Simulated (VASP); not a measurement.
All values below come from LDA (Ceperley-Alder, Perdew-Zunger), VASP's LDA PAW potentials (set 64) (plane waves; VASP).

VASP input:

### POSCAR
```
Li
1
   -1.3482513908     1.3482513908     1.3482513908
    1.3482513908    -1.3482513908     1.3482513908
    1.3482513908     1.3482513908    -1.3482513908
Li
1
Direct
  0.0000000000   0.0000000000   0.0000000000
```

### INCAR
```
ALGO = Normal
EDIFF = 1E-6
EDIFFG = -0.02
ENCUT = 620
IBRION = 2
ISIF = 3
ISMEAR = 1
LASPH = .TRUE.
LCHARG = .FALSE.
LREAL = .FALSE.
LWAVE = .FALSE.
NELM = 100
NSW = 40
PREC = Accurate
PSTRESS = 300
SIGMA = 0.1
SYSTEM = Li
```

### KPOINTS
```
Automatic mesh
0
Gamma
19 19 19
0 0 0
```

POTCAR, in this order: Li_sv (LDA.64 set). Program: vasp_std.

Output of the run:

OSZICAR:
```
       N       E                     dE             d eps       ncg     rms          rms(c)
DAV:   1     0.109575522458E+01    0.10958E+01   -0.90739E+02  2325   0.511E+02
DAV:   2    -0.137196531607E+01   -0.24677E+01   -0.22621E+01  3130   0.582E+01
DAV:   3    -0.148136472861E+01   -0.10940E+00   -0.10924E+00  2595   0.909E+00
DAV:   4    -0.148597707876E+01   -0.46124E-02   -0.46122E-02  2960   0.109E+00
DAV:   5    -0.148606996249E+01   -0.92884E-04   -0.92883E-04  2635   0.801E-02    0.101E+00
DAV:   6    -0.149831262927E+01   -0.12243E-01   -0.21729E-03  2855   0.374E-01    0.648E-01
DAV:   7    -0.150655250665E+01   -0.82399E-02   -0.61393E-03  3030   0.595E-01    0.423E-02
DAV:   8    -0.150653038615E+01    0.22120E-04   -0.73271E-05  2915   0.845E-02    0.774E-03
DAV:   9    -0.150653200385E+01   -0.16177E-05   -0.77127E-06  2620   0.362E-02    0.156E-03
DAV:  10    -0.150653209168E+01   -0.87835E-07   -0.54615E-08  1365   0.359E-03
   1 F= 0.32909008E+00 E0= 0.32909215E+00  d E =0.329090E+00
```

**OUTCAR**
```
------------------------ aborting loop because EDIFF is reached ----------------------------------------
  FORCE on cell =-STRESS in cart. coord.  units (eV):
  Direction    XX          YY          ZZ          XY          YZ          ZX
  --------------------------------------------------------------------------------------
  Total        1.8348586      1.8348586      1.8348586      0.0000000     -0.0000000      0.0000000
  in kB      299.8752080    299.8752080    299.8752080      0.0000000     -0.0000000      0.0000000
  external PRESSURE =      -0.1247920 kB  Pullay stress =     300.0000000 kB
  volume of cell :        9.80
      direct lattice vectors                 reciprocal lattice vectors
    -1.348251391  1.348251391  1.348251391     0.000000000  0.370850721  0.370850721
     1.348251391 -1.348251391  1.348251391     0.370850721  0.000000000  0.370850721
     1.348251391  1.348251391 -1.348251391     0.370850721  0.370850721  0.000000000
 POSITION                                       TOTAL-FORCE (eV/Angst)
 -----------------------------------------------------------------------------------
      0.00000      0.00000      0.00000         0.000000      0.000000      0.000000
 -----------------------------------------------------------------------------------
    total drift:                                0.000000     -0.000000     -0.000000
  FREE ENERGIE OF THE ION-ELECTRON SYSTEM (eV)
  ---------------------------------------------------
  free  energy   TOTEN  =        -1.5065320917 eV

  energy  without entropy=       -1.5065258657  energy(sigma->0) =       -1.50653002
  enthalpy is  TOTEN    =         0.3290900793 eV   P V=        1.8356221709

 reached required accuracy - stopping structural energy minimisation
```
(Selected blocks of OUTCAR.)

The compound is Li in the bcc structure. It was relaxed first under an external pressure of 30 GPa.
